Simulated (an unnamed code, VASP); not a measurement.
# PtRh (Pt-Rh stack, (111) layers) in two plane-wave programs, part 2 of 2

Aim: how closely do two programs agree when they are given the same cell, functional and k mesh? The cell is taken from a series of runs on this material, whose earlier steps may have relaxed, scaled, displaced or heated it; both programs get it as it stands.

VASP 6.6.1 and the unnamed code.

So far: Set-up; the unnamed code: zone-centre phonons, PBEsol.

### 3. VASP: zone-centre phonons, PBEsol

Level of this step: PBEsol; plane waves and PAW (Pt, Rh_pv) (VASP).

The same cell, functional, mesh and smearing now go to VASP, with its own data sets.

Lines of VASP's logs that name or quote its potential files are left out.

Contents of INCAR:

```
SYSTEM = PtRh
PREC = Accurate
ENCUT = 500
EDIFF = 1E-08
NELM = 120
ISMEAR = 1
SIGMA = 0.2
LREAL = .FALSE.
ALGO = Normal
GGA = PS
NBANDS = 18
LASPH = .TRUE.
LORBIT = 11
LWAVE = .FALSE.
LCHARG = .FALSE.
ISIF = 2
IBRION = 8
GGA_COMPAT = .FALSE.
NELMDL = -8
KPAR = 2
```

Contents of POSCAR:

```
PtRh
1.0
    2.6257959157     -0.0000028210      0.0000000000
   -1.3128955148      2.2740073786      0.0000000000
    0.0000000000      0.0000000000     28.1878614963
Pt Rh
1 1
Direct
    0.0000000000      0.0000000000      0.1936682713
    0.3333333333      0.6666666667      0.2744030651
```

Contents of KPOINTS:

```
Automatic mesh
0
Gamma
8 8 1
0 0 0
```

PAW data sets: Pt and Rh_pv (PBE family, release 64).

Run with:

```
$ mpirun -np 2 vasp_std
```

Numbers of over 12 decimals in the logs are rounded to 6 here.

What it wrote:

```text
[banner, memory and clock lines left out]
running    2 mpi-ranks, on    1 nodes
 distrk:  each k-point on    1 cores,    2 groups
 distr:  one band on    1 cores,    1 groups

 POSCAR found type information on POSCAR PtRh
 POSCAR found :  2 types and       2 ions
|                                                                             |
|               ----> ADVICE to this user running VASP <----                  |
|                                                                             |
|     You enforced a specific xc type in the INCAR file but a different       |
|     [... a line on the potential file left out ...]
|     I HOPE YOU KNOW WHAT YOU ARE DOING!                                     |
|                                                                             |

 LDA part: xc-table for (Slater+PW92), standard interpolation
 POSCAR, INCAR and KPOINTS ok, starting setup
 FFT: planning ... GRIDC
 FFT: planning ... GRID_SOFT
 FFT: planning ... GRID
 WAVECAR not read
 entering main loop
       N       E                     dE             d eps       ncg     rms          rms(c)
DAV:   1     0.146125599881E+03    0.14613E+03   -0.12442E+04   440   0.104E+03
DAV:   2    -0.102923724020E+02   -0.15642E+03   -0.15318E+03   496   0.253E+02
DAV:   3    -0.146111974598E+02   -0.43188E+01   -0.42450E+01   406   0.453E+01
DAV:   4    -0.146712361948E+02   -0.60039E-01   -0.59976E-01   518   0.524E+00
DAV:   5    -0.146716737330E+02   -0.43754E-03   -0.43753E-03   432   0.360E-01
DAV:   6    -0.146716902024E+02   -0.16469E-04   -0.16469E-04   516   0.488E-02
DAV:   7    -0.146716913570E+02   -0.11547E-05   -0.11545E-05   442   0.583E-03
DAV:   8    -0.146716914647E+02   -0.10768E-06   -0.10790E-06   404   0.117E-03    0.155E+01
DAV:   9    -0.157193074002E+02   -0.10476E+01   -0.33421E+01   390   0.318E+01    0.175E+01
DAV:  10    -0.136668242131E+02    0.20525E+01   -0.20420E+01   394   0.237E+01    0.573E+00
DAV:  11    -0.136120949635E+02    0.54729E-01   -0.32832E+00   376   0.104E+01    0.424E+00
DAV:  12    -0.135109898612E+02    0.10111E+00   -0.15180E+00   404   0.611E+00    0.139E+00
DAV:  13    -0.134918320817E+02    0.19158E-01   -0.10207E-01   390   0.174E+00    0.267E-01
DAV:  14    -0.134913908826E+02    0.44120E-03   -0.12252E-02   430   0.589E-01    0.214E-01
[...]
DAV:  25    -0.134911495763E+02   -0.69194E-05   -0.27285E-07   322   0.106E-03    0.225E-04
DAV:  26    -0.134911514857E+02   -0.19094E-05   -0.41734E-08   358   0.566E-04    0.303E-04
DAV:  27    -0.134911528464E+02   -0.13607E-05   -0.49212E-08   294   0.706E-04    0.234E-04
DAV:  28    -0.134911530755E+02   -0.22904E-06   -0.46671E-09   368   0.232E-04    0.111E-04
DAV:  29    -0.134911531791E+02   -0.10363E-06   -0.32001E-09   290   0.215E-04    0.846E-05
DAV:  30    -0.134911531953E+02   -0.16224E-07    0.49852E-11   344   0.726E-05    0.359E-05
DAV:  31    -0.134911532154E+02   -0.20043E-07    0.96840E-11   272   0.418E-05    0.117E-05
DAV:  32    -0.134911532205E+02   -0.51700E-08    0.20472E-10   314   0.352E-05
   1 F= -.13491153E+02 E0= -.13488193E+02  d E =-.888155E-02
 Linear response reoptimize wavefunctions to high precision
DAV:   1    -0.134911532225E+02   -0.20095E-08    0.24986E-10   302   0.161E-05
DAV:   2    -0.134911532226E+02   -0.21828E-10    0.26135E-10   220   0.269E-06
 Linear response DOF=           4
 Linear response progress:
  Degree of freedom:   1/  4
       N       E                     dE             d eps       ncg     rms          rms(c)
RMM:   1    -0.222069460803E+00   -0.22207E+00   -0.22753E-01  2054   0.287E+00
RMM:   2    -0.219948200297E+00    0.21213E-02   -0.16050E-02  1776   0.688E-01    0.134E-01
RMM:   3    -0.219166449126E+00    0.78175E-03   -0.41766E-04  1923   0.134E-01    0.733E-02
RMM:   4    -0.218497549336E+00    0.66890E-03   -0.69161E-04  1956   0.131E-01    0.177E-02
RMM:   5    -0.218474975912E+00    0.22573E-04   -0.14449E-05  1956   0.267E-02    0.319E-02
RMM:   6    -0.218459028714E+00    0.15947E-04   -0.42497E-06  1937   0.136E-02    0.113E-02
RMM:   7    -0.218351814072E+00    0.10721E-03   -0.59318E-06  2010   0.136E-02    0.162E-03
RMM:   8    -0.218348805083E+00    0.30090E-05   -0.21271E-07  1951   0.296E-03    0.510E-04
RMM:   9    -0.218347506093E+00    0.12990E-05    0.14546E-08  1994   0.918E-04    0.484E-04
RMM:  10    -0.218346323544E+00    0.11825E-05    0.54557E-08  2027   0.301E-04    0.370E-05
RMM:  11    -0.218346013797E+00    0.30975E-06    0.23607E-08  2190   0.805E-05    0.174E-05
RMM:  12    -0.218345887050E+00    0.12675E-06    0.48467E-09  2152   0.328E-05    0.359E-06
RMM:  13    -0.218345874622E+00    0.12428E-07    0.32934E-10  2205   0.125E-05    0.227E-06
RMM:  14    -0.218345871575E+00    0.30472E-08   -0.49392E-09  2084   0.748E-06    0.447E-07
 first order change of Fermi-energy   0.45216E-03
 force on displaced ion       1 direction 1 :  -1.294   0.000  -0.000
 Linear response progress:
  Degree of freedom:   2/  4
       N       E                     dE             d eps       ncg     rms          rms(c)
RMM:   1    -0.339171419935E+00   -0.33917E+00   -0.23077E-01   702   0.328E+00
RMM:   2    -0.338580155534E+00    0.59126E-03   -0.10045E-02   555   0.600E-01    0.270E-01
RMM:   3    -0.338431971920E+00    0.14818E-03   -0.78342E-04   547   0.166E-01    0.229E-01
RMM:   4    -0.339961672787E+00   -0.15297E-02   -0.12394E-03   589   0.223E-01    0.425E-01
RMM:   5    -0.339051947487E+00    0.90973E-03   -0.10015E-03   583   0.200E-01    0.919E-02
RMM:   6    -0.338890828443E+00    0.16112E-03   -0.70799E-05   550   0.596E-02    0.134E-02
RMM:   7    -0.338787178766E+00    0.10365E-03   -0.45930E-06   570   0.148E-02    0.124E-02
RMM:   8    -0.338757652994E+00    0.29526E-04   -0.10607E-06   574   0.677E-03    0.291E-03
RMM:   9    -0.338743722938E+00    0.13930E-04   -0.80820E-08   607   0.193E-03    0.375E-04
RMM:  10    -0.338746586963E+00   -0.28640E-05   -0.11264E-08   575   0.556E-04    0.216E-04
RMM:  11    -0.338747596261E+00   -0.10093E-05   -0.14732E-08   594   0.410E-04    0.122E-04
RMM:  12    -0.338750857359E+00   -0.32611E-05   -0.20860E-08   615   0.328E-04    0.798E-05
RMM:  13    -0.338751970957E+00   -0.11136E-05   -0.25949E-08   613   0.323E-04    0.410E-05
RMM:  14    -0.338752271663E+00   -0.30071E-06    0.14660E-08   650   0.121E-04    0.209E-05
RMM:  15    -0.338752289845E+00   -0.18182E-07   -0.12953E-08   627   0.829E-05    0.144E-05
RMM:  16    -0.338752299434E+00   -0.95890E-08   -0.20727E-08   628   0.579E-05    0.965E-06
 first order change of Fermi-energy  -0.15590E+00
 force on displaced ion       1 direction 3 :  -0.000   0.000  -6.830
 Linear response progress:
  Degree of freedom:   3/  4
       N       E                     dE             d eps       ncg     rms          rms(c)
RMM:   1    -0.347292253305E+00   -0.34729E+00    0.24993E+01  1238   0.798E+01
RMM:   2    -0.475080647640E+00   -0.12779E+00   -0.14695E-01  1843   0.335E+00    0.125E-01
RMM:   3    -0.474551576785E+00    0.52907E-03   -0.32409E-03  2072   0.411E-01    0.620E-02
RMM:   4    -0.473332058921E+00    0.12195E-02   -0.55168E-04  2145   0.171E-01    0.175E-02
RMM:   5    -0.473211758682E+00    0.12030E-03   -0.67417E-05  2368   0.500E-02    0.326E-02
RMM:   6    -0.473176065404E+00    0.35693E-04   -0.12339E-04  2169   0.250E-02    0.116E-02
RMM:   7    -0.473129360071E+00    0.46705E-04   -0.14602E-04  2128   0.146E-02    0.149E-03
RMM:   8    -0.473123103665E+00    0.62564E-05   -0.82549E-05  2372   0.545E-03    0.544E-04
RMM:   9    -0.473127800510E+00   -0.46968E-05   -0.51848E-05  2365   0.226E-03    0.540E-04
RMM:  10    -0.473130754714E+00   -0.29542E-05   -0.38541E-05  2282   0.123E-03    0.771E-05
RMM:  11    -0.473131549215E+00   -0.79450E-06   -0.25238E-05  2409   0.731E-04    0.417E-05
RMM:  12    -0.473131707355E+00   -0.15814E-06   -0.16289E-05  2633   0.443E-04    0.150E-05
RMM:  13    -0.473131702228E+00    0.51267E-08   -0.11723E-05  2403   0.283E-04    0.595E-06
RMM:  14    -0.473131759719E+00   -0.57490E-07   -0.71941E-06  2399   0.191E-04    0.629E-06
RMM:  15    -0.473131786584E+00   -0.26865E-07   -0.53501E-06  2401   0.133E-04    0.655E-06
RMM:  16    -0.473131706598E+00    0.79986E-07   -0.33421E-06  2143   0.981E-05    0.126E-05
RMM:  17    -0.473131830216E+00   -0.12362E-06   -0.25664E-06  2196   0.753E-05    0.749E-06
RMM:  18    -0.473131877279E+00   -0.47063E-07   -0.16015E-06  2281   0.527E-05    0.645E-06
RMM:  19    -0.473131894336E+00   -0.17057E-07   -0.10408E-06  2154   0.388E-05    0.619E-06
RMM:  20    -0.473131895543E+00   -0.12067E-08   -0.78714E-07  1635   0.297E-05    0.688E-06
 first order change of Fermi-energy   0.22674E-03
 force on displaced ion       2 direction 1 :  -1.278   0.000   0.000
 Linear response progress:
  Degree of freedom:   4/  4
       N       E                     dE             d eps       ncg     rms          rms(c)
RMM:   1    -0.536470718711E+00   -0.53647E+00    0.28390E+01   368   0.836E+01
RMM:   2    -0.677198342139E+00   -0.14073E+00   -0.16643E-01   541   0.348E+00    0.319E-01
RMM:   3    -0.681207739127E+00   -0.40094E-02   -0.44281E-03   582   0.515E-01    0.656E-01
RMM:   4    -0.678746293816E+00    0.24614E-02   -0.38151E-03   584   0.432E-01    0.424E-01
RMM:   5    -0.677823174665E+00    0.92312E-03   -0.60993E-04   588   0.190E-01    0.810E-02
RMM:   6    -0.677688437348E+00    0.13474E-03   -0.47570E-05   656   0.475E-02    0.985E-03
RMM:   7    -0.677658690716E+00    0.29747E-04   -0.55999E-06   653   0.160E-02    0.867E-03
RMM:   8    -0.677661200304E+00   -0.25096E-05   -0.12248E-06   665   0.624E-03    0.188E-03
RMM:   9    -0.677671908948E+00   -0.10709E-04   -0.37051E-07   636   0.241E-03    0.495E-04
RMM:  10    -0.677675104064E+00   -0.31951E-05   -0.88980E-07   658   0.103E-03    0.281E-04
RMM:  11    -0.677679385782E+00   -0.42817E-05   -0.67886E-07   635   0.936E-04    0.167E-04
RMM:  12    -0.677681564245E+00   -0.21785E-05   -0.53401E-07   679   0.591E-04    0.801E-05
RMM:  13    -0.677683193616E+00   -0.16294E-05   -0.38774E-07   658   0.422E-04    0.491E-05
RMM:  14    -0.677683371232E+00   -0.17762E-06   -0.26464E-07   658   0.240E-04    0.332E-05
RMM:  15    -0.677683475946E+00   -0.10471E-06   -0.20251E-07   684   0.190E-04    0.157E-05
RMM:  16    -0.677683535152E+00   -0.59206E-07   -0.17006E-07   656   0.120E-04    0.857E-06
RMM:  17    -0.677683541759E+00   -0.66068E-08   -0.88765E-08   648   0.813E-05    0.702E-06
 first order change of Fermi-energy   0.15652E+00
 force on displaced ion       2 direction 3 :   0.000  -0.000  -6.834
 Linear response finished
```

OUTCAR, selected parts (step 3):

```text
ion  position               nearest neighbor table
   1  0.000  0.000  0.194-   2 2.73   2 2.73   2 2.73
   2  0.333  0.667  0.274-   1 2.73   1 2.73   1 2.73

  LATTYP: Found a hexagonal cell.
 ALAT       =     2.6257959157
 C/A-ratio  =    10.7349780414

 Subroutine GETGRP returns: Found  6 space group operations
 (whereof  6 operations were pure point group operations)

The static configuration has the point symmetry C_3v.

 Found     10 irreducible k-points:

   k-points           NKPTS =     10   k-points in BZ     NKDIM =     10   number of bands    NBANDS=     18

   dimension x,y,z NGX =    20 NGY =   20 NGZ =  210
   dimension x,y,z NGXF=    40 NGYF=   40 NGZF=  420

   ENCUT  =  500.0 eV  36.75 Ry    6.06 a.u.   4.79  4.79 51.39*2*pi/ulx,y,z

   NELECT =      25.0000    total number of electrons

 k-points in reciprocal lattice and weights: Automatic mesh
   0.00000000  0.00000000  0.00000000       0.016
   0.12500000  0.00000000  0.00000000       0.094
   0.25000000  0.00000000  0.00000000       0.094
   0.37500000  0.00000000  0.00000000       0.094
   0.50000000  0.00000000  0.00000000       0.047
   0.12500000  0.12500000  0.00000000       0.094
   0.25000000  0.12500000  0.00000000       0.188
   0.37500000  0.12500000  0.00000000       0.188
   0.25000000  0.25000000  0.00000000       0.094
   0.37500000  0.25000000  0.00000000       0.094

 average (electrostatic) potential at core
       1 -76.5517       2 -84.6865

  Total        0.0721202      0.0721202     -0.2792063     -0.0000000      0.0000000     -0.0000000
  in kB        0.6865191      0.6865191     -2.6577923     -0.0000000      0.0000000     -0.0000000
  external PRESSURE =      -0.4282513 kB  Pullay stress =       0.0000000 kB

  energy-cutoff  :      500.00
  volume of cell :      168.31
      direct lattice vectors                 reciprocal lattice vectors
     2.625795916 -0.000002821  0.000000000     0.380837145  0.219875883  0.000000000
    -1.312895515  2.274007379  0.000000000     0.000000472  0.439752584  0.000000000
     0.000000000  0.000000000 28.187861496     0.000000000  0.000000000  0.035476263

 POSITION                                       TOTAL-FORCE (eV/Angst)
 -----------------------------------------------------------------------------------
      0.00000      0.00000      5.45909         0.000000      0.000000      0.115181
      0.00000      1.51600      7.73484        -0.000000     -0.000000     -0.115181
 -----------------------------------------------------------------------------------
    total drift:                               -0.000000      0.000000     -0.000180

 Eigenvectors and eigenvalues of the dynamical matrix
 ----------------------------------------------------

   1 f  =    4.978761 THz    31.282476 2PiTHz  166.073578 cm-1    20.590490 meV
             X         Y         Z           dx          dy          dz
      0.000000  0.000000  5.459094    -0.000000    0.000000   -0.587521
      0.000002  1.516004  7.734836    -0.000000   -0.000000    0.809209

   2 f  =    2.157940 THz    13.558736 2PiTHz   71.981126 cm-1     8.924518 meV
             X         Y         Z           dx          dy          dz
      0.000000  0.000000  5.459094     0.588240   -0.045157    0.000000
      0.000002  1.516004  7.734836    -0.805056    0.061801    0.000000

   3 f  =    2.157940 THz    13.558736 2PiTHz   71.981126 cm-1     8.924518 meV
             X         Y         Z           dx          dy          dz
      0.000000  0.000000  5.459094     0.045157    0.588240   -0.000000
      0.000002  1.516004  7.734836    -0.061801   -0.805056   -0.000000

   4 f/i=    0.000822 THz     0.005165 2PiTHz    0.027418 cm-1     0.003399 meV
             X         Y         Z           dx          dy          dz
      0.000000  0.000000  5.459094    -0.000000   -0.000000   -0.809209
      0.000002  1.516004  7.734836    -0.000000   -0.000000   -0.587521

   5 f/i=    0.006183 THz     0.038850 2PiTHz    0.206248 cm-1     0.025571 meV
             X         Y         Z           dx          dy          dz
      0.000000  0.000000  5.459094     0.116057   -0.799040    0.000000
      0.000002  1.516004  7.734836     0.084801   -0.583845    0.000000

   6 f/i=    0.006183 THz     0.038850 2PiTHz    0.206248 cm-1     0.025571 meV
             X         Y         Z           dx          dy          dz
      0.000000  0.000000  5.459094    -0.799040   -0.116057    0.000000
      0.000002  1.516004  7.734836    -0.583845   -0.084801    0.000000

 ELASTIC MODULI CONTR FROM IONIC RELAXATION (kBar)
 Direction    XX          YY          ZZ          XY          YZ          ZX
 --------------------------------------------------------------------------------
 XX         -81.9470    -69.9186   -161.2160      0.0000     16.7141      0.0000
 YY         -69.9186    -81.9470   -161.2160      0.0000    -16.7141     -0.0000
 ZZ        -161.2160   -161.2160   -342.2840      0.0000      0.0000     -0.0000
 XY           0.0000      0.0000      0.0000     -6.0142     -0.0001      3.2120
 YZ          16.7141    -16.7141      0.0000     -0.0001    -46.4500      0.0000
 ZX           0.0000     -0.0000     -0.0000      3.2120      0.0000     -1.7155
 --------------------------------------------------------------------------------
```

### 4. Comparison

Known differences besides the potentials themselves: the unnamed code cuts the interaction across the vacuum, VASP repeats the sheet without a dipole correction; VASP's run holds the zone centre alone; the data sets hold 35 valence electrons in the unnamed code (on its PAW soft_1 files) and 25 in VASP; the cutoff is 420 eV in the unnamed code and 500 eV in VASP; the unnamed code makes its cores anew for this functional, VASP keeps those of its PBE data sets. Total energies have different zeros and are not compared.

The two programs side by side:

| quantity | unnamed code | VASP | difference |
| --- | --- | --- | --- |
| optical mode 1 to 2 (cm⁻¹) | 72.1 | 72.0 | +0.22 % |
| optical mode 3 (cm⁻¹) | 165.8 | 166.1 | -0.15 % |

Modes are paired by rising frequency, not by their patterns, so a pair may set unlike modes beside each other; they are those without the splitting of longitudinal modes. Where the cell holds vacuum, a pressure given here is an average over it and none of the material.

### 5. Outcome

```json
{"r.m.s. difference of the optical zone-centre modes, each program's sorted by frequency (zone-centre phonons, PBEsol)": "0.20 cm⁻¹"}
```

**Reading.** The r.m.s. difference of the optical zone-centre modes, each program's sorted by frequency is 0.20 cm⁻¹ (zone-centre phonons, PBEsol). The data sets hold unlike numbers of valence electrons (35 in the unnamed code and 25 in VASP), so part of the differences may come from the potentials. Such differences can come from data sets, numerical settings and the points named under the comparisons, not from the functional's error against experiment.

[Lines on the potential files, build, host, timing and source positions are cut from VASP's logs without a mark.]

[Logs are printed without paths, hosts, clocks, repeated set-up lines and the standing remarks that a program may print on its own settings, such as how far it seeks lower states.]

[Hosts, paths, dates, database ids (printed as entryN), source tags and the programs' standing remarks are cut or masked in the printed files.]

[VASP runs that did not converge can be left out without a line of their own.]
